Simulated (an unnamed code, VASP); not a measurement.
# MoW2 (MoW2 in the C11b ordering) in two plane-wave programs

Aim: how closely do two programs agree when they are given the same cell, functional and k mesh? The cell is generated by rule, not measured, and may not be a known phase. The cell is taken from a series of runs on this material, whose earlier steps may have relaxed, scaled, displaced or heated it; both programs get it as it stands.

Method: plane waves, with VASP 6.6.1 beside it; PBE, in the unnamed code.

The structure was built from a prototype and need not be the compound's stable phase.

## (1) Starting point

The structure is tetragonal, space group I4/mmm (No. 139). Conventional cell: a = 3.177 Å, b = 3.177 Å, c = 9.521 Å, α = 90.00°, β = 90.00°, γ = 90.00°. Nearest to Mo lie 8 W at 2.75 Å. Nearest to W lie 4 Mo at 2.75 Å and 4 W at 2.75 Å. Farther neighbours are not listed.

Structure file:

```xyz
3
Lattice="3.1774 0.0000 0.0000 0.0000 3.1774 0.0000 1.5887 1.5887 4.7604" Properties=species:S:1:pos:R:3 pbc="T T T"
Mo    0.0000    0.0000    0.0000
W     3.1774    3.1774    3.1755
W     1.5887    1.5887    1.5849
```

## (2) VASP: relaxation of cell and atoms, PBE

The relaxed volume is the usual yardstick between codes: in a stiff, nearly cubic crystal its relative difference is about their pressure difference at one cell divided by the bulk modulus.

Lines of VASP's logs that name or quote its potential files are left out.

Contents of INCAR:

```
SYSTEM = MoW2
PREC = Accurate
ENCUT = 600
EDIFF = 1E-07
NELM = 120
ISMEAR = 1
SIGMA = 0.2
LREAL = .FALSE.
ALGO = Normal
GGA = PE
NBANDS = 19
LASPH = .TRUE.
LORBIT = 11
LWAVE = .FALSE.
LCHARG = .FALSE.
ISIF = 3
IBRION = 2
NSW = 80
EDIFFG = -0.005
GGA_COMPAT = .FALSE.
NELMIN = 4
KPAR = 2
```

Contents of POSCAR:

```
MoW2
1.0
    3.1773610000      0.0000000000     -0.0000020000
    0.0000000000      3.1773610000     -0.0000020000
    1.5886830000      1.5886830000      4.7603530000
Mo W
1 2
Direct
    0.0000000000      0.0000000000      0.0000000000
    0.6664670492      0.6664670492      0.6670659016
    0.3335329508      0.3335329508      0.3329340984
```

Contents of KPOINTS:

```
Automatic mesh
0
Gamma
10 10 10
0 0 0
```

The projector-augmented-wave data sets are Mo_sv and W (PBE family, release 64).

Run with:

```console
> mpirun -np 2 vasp_std
```

Numbers of over 12 decimals in the logs are rounded to 6 here.

The log of the run:

```text
[banner, memory and clock lines left out]
running    2 mpi-ranks, on    1 nodes
 distrk:  each k-point on    1 cores,    2 groups
 distr:  one band on    1 cores,    1 groups

 POSCAR found type information on POSCAR MoW
 POSCAR found :  2 types and       3 ions
 LDA part: xc-table for (Slater+PW92), standard interpolation
 POSCAR, INCAR and KPOINTS ok, starting setup
 FFT: planning ... GRIDC
 FFT: planning ... GRID_SOFT
 FFT: planning ... GRID
 WAVECAR not read
 entering main loop
       N       E                     dE             d eps       ncg     rms          rms(c)
DAV:   1     0.183191793995E+03    0.18319E+03   -0.14329E+04  3876   0.146E+03
DAV:   2    -0.289639615348E+02   -0.21216E+03   -0.20596E+03  4268   0.404E+02
DAV:   3    -0.388248853669E+02   -0.98609E+01   -0.94079E+01  5464   0.691E+01
DAV:   4    -0.390345260986E+02   -0.20964E+00   -0.20796E+00  4957   0.886E+00
DAV:   5    -0.390374216055E+02   -0.28955E-02   -0.28922E-02  5146   0.108E+00    0.313E+01
DAV:   6    -0.374694716744E+02    0.15679E+01   -0.20991E+00  4091   0.111E+01    0.143E+01
DAV:   7    -0.370656172530E+02    0.40385E+00   -0.18689E+00  5505   0.768E+00    0.177E+00
DAV:   8    -0.369971847983E+02    0.68432E-01   -0.79957E-01  5203   0.438E+00    0.174E+00
DAV:   9    -0.369791824540E+02    0.18002E-01   -0.89331E-02  5348   0.203E+00    0.421E-01
DAV:  10    -0.369787060443E+02    0.47641E-03   -0.29353E-03  4654   0.430E-01    0.719E-02
DAV:  11    -0.369786948749E+02    0.11169E-04   -0.44888E-04  4560   0.140E-01    0.514E-02
DAV:  12    -0.369786948089E+02    0.65972E-07   -0.37542E-05  5068   0.444E-02    0.976E-03
DAV:  13    -0.369786940753E+02    0.73361E-06   -0.23975E-06  4736   0.147E-02    0.205E-03
DAV:  14    -0.369786940959E+02   -0.20558E-07   -0.19136E-07  3503   0.287E-03
   1 F= -.36978694E+02 E0= -.36979879E+02  d E =-.369787E+02
[...]
2 F= -.36959531E+02 E0= -.36960552E+02  d E =0.191627E-01
[...]
3 F= -.36980869E+02 E0= -.36982032E+02  d E =-.217514E-02
[...]
4 F= -.36981027E+02 E0= -.36982143E+02  d E =-.158011E-03
 trial-energy change:   -0.000158  1 .order   -0.000158   -0.000373    0.000056
 step:   0.7376(harm=  0.7376)  dis= 0.00241  next Energy=   -36.981031 (dE=-0.162E-03)
 bond charge predicted
       N       E                     dE             d eps       ncg     rms          rms(c)
DAV:   1    -0.369810312284E+02   -0.39871E-05   -0.72193E-04  3879   0.141E-01    0.119E-02
DAV:   2    -0.369810311324E+02    0.96041E-07   -0.67137E-06  5627   0.183E-02    0.424E-03
DAV:   3    -0.369810309645E+02    0.16788E-06   -0.32950E-07  4246   0.417E-03    0.218E-03
DAV:   4    -0.369810309718E+02   -0.73123E-08   -0.11020E-07  2504   0.211E-03
   5 F= -.36981031E+02 E0= -.36982153E+02  d E =-.161738E-03
 curvature:  -0.38 expect dE=-0.524E-06 dE for cont linesearch -0.470E-09
 trial: gam= 0.00761 g(F)=  0.294E-08 g(S)=  0.139E-05 ort =-0.748E-06 (trialstep = 0.826E+00)
 search vector abs. value=  0.141E-05
 reached required accuracy - stopping structural energy minimisation
```

From OUTCAR (step 2):

```text
ion  position               nearest neighbor table
   1  0.000  0.000  0.000-   2 2.75   3 2.75   2 2.75   2 2.75   3 2.75   3 2.75   2 2.75   3 2.75
                             3 3.18   2 3.18
   2  0.666  0.666  0.667-   1 2.75   1 2.75   1 2.75   1 2.75   3 2.75   3 2.75   3 2.75   3 2.75
                             3 3.17   1 3.18
   3  0.334  0.334  0.333-   1 2.75   1 2.75   1 2.75   1 2.75   2 2.75   2 2.75   2 2.75   2 2.75
                             2 3.17   1 3.18

  LATTYP: Found a body centered tetragonal cell.
 ALAT       =     3.1773610000
 C/A-ratio  =     2.9964206145

 Subroutine GETGRP returns: Found 16 space group operations
 (whereof 16 operations were pure point group operations)

The static configuration has the point symmetry D_4h.

 Found    102 irreducible k-points:

   k-points           NKPTS =    102   k-points in BZ     NKDIM =    102   number of bands    NBANDS=     19

   dimension x,y,z NGX =    28 NGY =   28 NGZ =   42
   dimension x,y,z NGXF=    56 NGYF=   56 NGZF=   84

   ENCUT  =  600.0 eV  44.10 Ry    6.64 a.u.   6.35  6.35 10.51*2*pi/ulx,y,z

   NELECT =      26.0000    total number of electrons

 k-points in reciprocal lattice and weights: Automatic mesh
   0.00000000  0.00000000  0.00000000       0.001
   0.10000000  0.00000000  0.00000000       0.008
   0.20000000  0.00000000  0.00000000       0.008
   0.30000000  0.00000000  0.00000000       0.008
   0.40000000  0.00000000  0.00000000       0.008
   0.50000000  0.00000000  0.00000000       0.004
   0.10000000  0.10000000  0.00000000       0.008
   0.20000000  0.10000000  0.00000000       0.016
   0.30000000  0.10000000  0.00000000       0.016
[...]
-0.10000000 -0.10000000  0.40000000       0.004
  -0.00000000 -0.00000000  0.50000000       0.001

 average (electrostatic) potential at core
       1 -72.4890       2 -36.5014       3 -36.5014

 E-fermi :   9.2488

 k-point     1 :       0.0000    0.0000    0.0000
  band No.  band energies     occupation
    ...
      8       5.0945      2.00000
      9       5.1279      2.00000
     10       7.9908      2.00000
     11       8.0062      2.00000
     12       8.0062      2.00000
     13       9.9429     -0.00001
     14       9.9429     -0.00001
     15      10.2972     -0.00000
     16      10.2972     -0.00000
     17      11.2578     -0.00000
    ...

 k-point     2 :       0.1000    0.0000    0.0000
  band No.  band energies     occupation
    ...
      9       5.4759      2.00000
     10       7.9128      2.00000
     11       7.9815      2.00000
     12       8.1782      2.00000
     13       9.0591      2.03774
     14       9.5755     -0.04301
     15       9.7361     -0.00306
     16      10.1532     -0.00000
     17      10.9587     -0.00000
     18      11.3810     -0.00000
    ...

 k-point     3 :       0.2000    0.0000    0.0000
  band No.  band energies     occupation
    ...
     10       7.7141      2.00000
     11       7.7355      2.00000
     12       7.9049      2.00000
     13       8.7188      2.00115
     14       8.9365      2.04971
     15       9.4704     -0.06603
     16       9.7576     -0.00190
     17      10.2168     -0.00000
     18      11.6479     -0.00000
     19      13.3517      0.00000

  Total       -0.0055888     -0.0055888      0.0048842      0.0000000      0.0000000      0.0000000
  in kB       -0.1875474     -0.1875474      0.1639012      0.0000000      0.0000002      0.0000002
  external PRESSURE =      -0.0703978 kB  Pullay stress =       0.0000000 kB

  energy-cutoff  :      600.00
  volume of cell :       47.74
      direct lattice vectors                 reciprocal lattice vectors
     3.170653246 -0.000000000 -0.000001995     0.315392354 -0.000000066 -0.105280405
    -0.000000000  3.170653246 -0.000001995    -0.000000066  0.315392354 -0.105280405
     1.585329118  1.585329118  4.749227351     0.000000132  0.000000132  0.210560478

 POSITION                                       TOTAL-FORCE (eV/Angst)
 -----------------------------------------------------------------------------------
      0.00000      0.00000     -0.00000         0.000000      0.000000      0.000000
      3.17065      3.17065      3.16445        -0.000000     -0.000000     -0.000175
      1.58533      1.58533      1.58477         0.000000      0.000000      0.000175
 -----------------------------------------------------------------------------------
    total drift:                               -0.000000      0.000000      0.000000

  FREE ENERGIE OF THE ION-ELECTRON SYSTEM (eV)
  ---------------------------------------------------
  free  energy   TOTEN  =       -36.9810309718 eV

  energy  without entropy=      -36.9843976645  energy(sigma->0) =      -36.98215320

 reached required accuracy - stopping structural energy minimisation

 total charge
# of ion       s       p       d       tot
------------------------------------------
    1        2.365   6.224   3.928  12.516
    2        0.683   0.697   4.105   5.485
    3        0.683   0.697   4.105   5.485
--------------------------------------------------
tot          3.731   7.618  12.137  23.487

[... 3 further parts left out ...]
```

CONTCAR:

```
MoW2
   1.00000000000000
     3.1706532459176620   -0.0000000000000023   -0.0000019950030079
    -0.0000000000000023    3.1706532459176620   -0.0000019950030079
     1.5853291181646527    1.5853291181646527    4.7492273512558629
  Mo              W
     1     2
Direct
     0.0000000000000000    0.0000000000000000    0.0000000000000000
     0.6668452659385941    0.6668452659385941    0.6663094681204735
     0.3331547340614059    0.3331547340614059    0.3336905318795265
```

The data set W keeps the semicore shell frozen, which is cheaper and a little less accurate. The run keeps the 16 symmetry operations of its start, so it cannot find a distortion of lower symmetry.

## (3) the unnamed code: relaxation of cell and atoms, PBE

The unnamed code runs on its default PAW (the set named soft_2) files.

The same cell, functional, mesh and smearing now go to the unnamed code, which takes its cutoff from its data sets.

Contents of input.yaml:

```yaml
crystal:
  lattice:
    - [3.1773607167, 0.0, -1.6776e-06]
    - [0.0, 3.1773607167, -1.6776e-06]
    - [1.5886828717, 1.5886828717, 4.7603533623]
  atoms:
    - { symbol: Mo, position: [0.0, 0.0, 0.0] }
    - { symbol: W, position: [0.6664670216, 0.6664670216, 0.6670659568] }
    - { symbol: W, position: [0.3335329784, 0.3335329784, 0.3329340432] }
kpoints:
  mp_grid: { grid: [10, 10, 10] }
hamiltonian:
  xc: pbe
scf:
  occupations: { method: methfessel_paxton, width: 0.2 }
output:
  forces: true
  stress: true
  eigenvalues: true
relax:
  adjacent_minimum: "off"
  f_tol: 0.001
  max_steps: 60
  cell: { stress_tol: 0.01 }
```

Run with:

```console
> dft run input.yaml --threads 4 --pin off --max-ram 8192MiB --backend cpu --events-out ev --progress --plain --runs-dir out
```

The log of the run:

```text
Engine: dft, x86_64-unknown-linux-gnu
Pseudopotentials: kind: paw
Pseudopotential: Mo, paw, valence charge 14, recommended cutoff 420 eV (normal), Mo.paw
Pseudopotential: W, paw, valence charge 14, recommended cutoff 420 eV (normal), W.paw
Functional definition: PBE
  parameter kappa = 0.804
  parameter beta = 0.066725
  exchange = pbe_x(kappa = kappa, mu = beta*pi^2/3)
  correlation = pbe_c(beta = beta)
Crystal: 3 atoms, lattice volume = 48.059 Å³
Basis set: ecut = 420 eV, 963 PW (Γ), exchange–correlation on 48×48×72 points (8 copies of the dense FFT grid, shifted against one another)
Bands: 26, of which v1, the nominal top of the filled ones, is band 21 counted from 1 (20 counted from 0)
Symmetry: 16 space group operations
Space group: I4/mmm (ITA 139), of the structure as read, at distance tolerance 3.6e-5 Å
k-points: 102 of 1000
Non-local potential: Mo, projectors of the file, l = 0: 3, l = 1: 2, l = 2: 2, l = 3: 1
Non-local potential: W, projectors of the file, l = 0: 3, l = 1: 2, l = 2: 2, l = 3: 1
PAW form: soft (Blöchl's): semilocal exchange-correlation on the pseudo side does not see the compensation charge
PAW one-centre angular grid: Mo, 590 points (default); XC on 64 Gauss nodes
PAW one-centre angular grid: W, 590 points (default); XC on 64 Gauss nodes
Initial density: superposition of atomic densities (neutral atoms: chi_scale 0, normalization atom), corrected by the library's trained network
Initial wavefunctions: pseudopotential atomic-orbital guess
Functional: x = pbe(κ = 0.804, μ = 0.219515), c = pbe(β = 0.066725)
SCF iter   1: F=—  HF=-25725.680221 eV  |F-HF|=—  |Δ(HF+E_count)|=         —  Δρ=2.29e-3  dr2=3.28e-3  ethr=1.77e-3  ⟨swp⟩=5.0  Hψ=10709  notcnv=0
preconditioner: auto → Kerker (q_TF=auto, 2.668 Å⁻¹)  [metal: Δε(μ)=0.012 eV  Ē_g=4.951 eV  σ=0.200 eV  W_gap=0.05  n_scr=12 (ndim 8)  ℏωp=22.7 eV  f_vac=0.000  D(μ)=1.32/eV (n_scr^D=10)]
SCF iter   2: F=—  HF=-25725.680329 eV  |F-HF|=—  |Δ(HF+E_count)|=   1.07e-4  S|Δr|=    0.00e0  Δρ=1.35e-3  dr2=1.08e-3  ethr=7.81e-6  ⟨swp⟩=1.3  Hψ=3700  notcnv=0
SCF iter   3: F=—  HF=-25725.680278 eV  |F-HF|=—  |Δ(HF+E_count)|=   5.07e-5  S|Δr|=    0.00e0  Δρ=1.90e-4  dr2=2.03e-5  ethr=2.57e-6  ⟨swp⟩=2.2  Hψ=3314  notcnv=0
SCF iter   4: F=—  HF=-25725.680271 eV  |F-HF|=—  |Δ(HF+E_count)|=   7.37e-6  S|Δr|=    0.00e0  Δρ=3.77e-5  dr2=7.23e-7  ethr=4.82e-8  ⟨swp⟩=2.0  Hψ=3730  notcnv=0
SCF iter   5: F=-25725.680271 eV  HF=-25725.680271 eV  |F-HF|=1.39e-8  |Δ(HF+E_count)|=   1.32e-8  S|Δr|=    0.00e0  Δρ=1.02e-5  dr2=3.97e-8  ethr=2.38e-10  ⟨swp⟩=6.6  Hψ=11327  notcnv=0
SCF 1 converged in 5 iterations: F = -25725.680271 eV  dr2 = 3.97e-8
  greatest PAW one-centre occupation: 1.000 electrons in one spin orbital (limit 2), on the W atom at site 2 (counted from 0), in its partial waves of l = 0
relax step   1: F+E_penalty+E_count = -25725.68027073 eV  Δ(F+E_penalty+E_count) = +0.000e0 eV  max|allowed force component| = 8.441e-4 eV/Å  Δτ_max = 0.0000 Å  P = +0.020 GPa  Ω = 48.059 Å³  (5 SCF iters, dr2 threshold 1.00e-7 eV, accepted)
[...]
relax step   2: F+E_penalty+E_count = -25725.68022889 eV  Δ(F+E_penalty+E_count) = +4.184e-5 eV  max|allowed force component| = 2.597e-3 eV/Å  Δτ_max = 0.0001 Å  P = -0.055 GPa  Ω = 48.072 Å³  energy of the carried Pulay correction = -5.357e-6 eV  (4 SCF iters, dr2 threshold 6.92e-9 eV, rejected (line search))
[...]
relax step   3: F+E_penalty+E_count = -25725.68027241 eV  Δ(F+E_penalty+E_count) = -1.679e-6 eV  max|allowed force component| = 1.401e-4 eV/Å  Δτ_max = 0.0000 Å  P = +0.001 GPa  Ω = 48.062 Å³  energy of the carried Pulay correction = -1.342e-6 eV  (7 SCF iters, accepted)
[...]
relax step   4: F+E_penalty+E_count = -25725.68027304 eV  Δ(F+E_penalty+E_count) = -6.293e-7 eV  max|allowed force component| = 1.405e-4 eV/Å  Δτ_max = 0.0000 Å  P = +0.001 GPa  Ω = 48.062 Å³  stress off target by 1.49e-3 GPa  SCF on the basis re-selected at this cell (its energy is not comparable with the rows above)  (4 SCF iters)
basis re-selected at this cell: Δ(F+E_penalty+E_count) = -6.293e-7 eV, ΔP = -0.000 GPa vs the last step (what re-selecting the basis moved, of the pressure what is left beyond the Pulay correction that the steps carried, after the strain that the cell walked since its last selection, with what the two solves' SCF thresholds leave and, on support functions, any second-order correction that the steps lacked; it is no m [...]
SCF converged after 4 iterations
Stability not checked: this state was not tested for a lower state beside it, because cold or Methfessel-Paxton smearing, or corrected tetrahedra, fill the levels in a way that the test cannot read (fill_not_monotonic; see scf.lower_state_search)
Free energy (F): -25725.680273 eV
Harris-Foulkes:  -25725.680273 eV  (|F-HF|=3.64e-12)
Internal energy: -25725.683677 eV  (E = F + TS)
E sigma→0 (E₀):  -25725.681124 eV
Entropy (-TS):   0.003404 eV (1.135 meV/atom)
Fermi energy:    21.706640 eV
--- Per-component energies (eV) ---
  E_band       = -233.163666
  E_kinetic    = 1339.193297
  E_local      = -2012.708282  (includes V_loc(G=0)·N_el)
  E_nonlocal   = 143.005131
  E_hartree    = 698.450117
  E_xc         = -717.076049
  E_vxc        = -706.217758  (∫ρ·V_xc dr)
  E_paw        = -20325.840777  (= ΣΔE_a)
  E_vpaw       = -393.336204  (= ΣTr[D̂ρ^β])
  E_aug_tail   = -0.000083  (compensation charges beyond the density's cutoff)
  E_ewald      = -4850.707032
  E_smearing   = 0.003404  (= −TS)
  E_closure    = 0.000000  (closes the sum)
  Σ components = -25725.680273   (vs F -25725.680273, Δ=0.00e0)
--- Forces (eV/Å), atoms counted from 1 ---
  atom   1  Mo    -0.00000000    -0.00000000     0.00000000
  atom   2  W     -0.00000000    -0.00000000    -0.00014048
  atom   3  W      0.00000000     0.00000000     0.00014048
  max |Σ_I F_I| component: 1.08e-19 eV/Å
--- Stress (GPa, compression-positive) ---
        0.001319      -0.000000       0.000000
       -0.000000       0.001319       0.000000
        0.000000       0.000000       0.001486
  P = ⅓ Tr σ = 0.0014 GPa (0.014 kbar)
--- Band table (eV; the first three rows and the last of 102) ---
  k-point 0: bands = [... 17 lower, 20.4632, 20.4791, 20.4791, 22.3869, 22.3869, 22.7565, 22.7565, 23.7166, ... 1 higher]
  k-point 1: bands = [... 17 lower, 20.4687, 20.4687, 20.5096, 21.9027, 21.9027, 23.3601, 23.3601, 23.6049, ... 1 higher]
  k-point 2: bands = [... 17 lower, 20.4451, 20.4451, 20.6480, 21.3949, 21.3949, 23.1809, 23.1895, 23.9019, ... 1 higher]
  k-point 101: bands = [... 17 lower, 18.8899, 19.0992, 21.3268, 21.9586, 23.6701, 24.0084, 24.0158, 24.7987, ... 1 higher]
--- Relaxed structure (3 steps of the walk, 2 accepted, 1 SCFs on fresh bases) ---
  F+E_penalty+E_count = -25725.68027304 eV   max|allowed force component| = 1.405e-4 eV/Å   (the final SCF, on the basis selected at the relaxed cell)
  cell:  # Å, volume = 48.0620 Å³
    - [3.177736, -4.4291800522099833e-13, -1.6777821658875659e-6]
    - [-4.4291800522098606e-13, 3.177736, -1.6777821658875402e-6]
    - [1.588871, 1.588871, 4.759554]
  atoms:
    - { symbol: Mo, position: [0, 0, 0] }
    - { symbol: W, position: [0.666469, 0.666469, 0.667061] }
    - { symbol: W, position: [0.333531, 0.333531, 0.332939] }
```

It took 4.7 s on 4 threads of Intel Xeon Platinum 8375C at 2.90GHz (Ice Lake), shared host; peak memory 0.52 GiB.

## (4) Side by side

Known differences besides the potentials themselves: the data sets hold 42 valence electrons in the unnamed code (on its default PAW (the set named soft_2) files) and 26 in VASP; the cutoff is 420 eV in the unnamed code and 600 eV in VASP; the unnamed code adds a Pulay correction to the stress that steers its cell, VASP none. Total energies have different zeros and are not compared.

Compared:

```tsv
quantity	unnamed code	VASP	difference
volume (Å³)	48.06	47.74	+0.67 %
edge a after relaxation, in the typed setting (Å)	3.178	3.171	+0.22 %
edge c after relaxation, in the typed setting (Å)	5.263	5.252	+0.22 %
```

(Continued in part 2 of 2.)

[Lines on the potential files, build, host, timing and source positions are cut from VASP's logs without a mark.]

[Logs are printed without paths, hosts, clocks, repeated set-up lines and the standing remarks that a program may print on its own settings, such as how far it seeks lower states.]

[Hosts, paths, dates, database ids (printed as entryN), source tags and the programs' standing remarks are cut or masked in the printed files.]

[VASP runs that did not converge can be left out without a line of their own.]
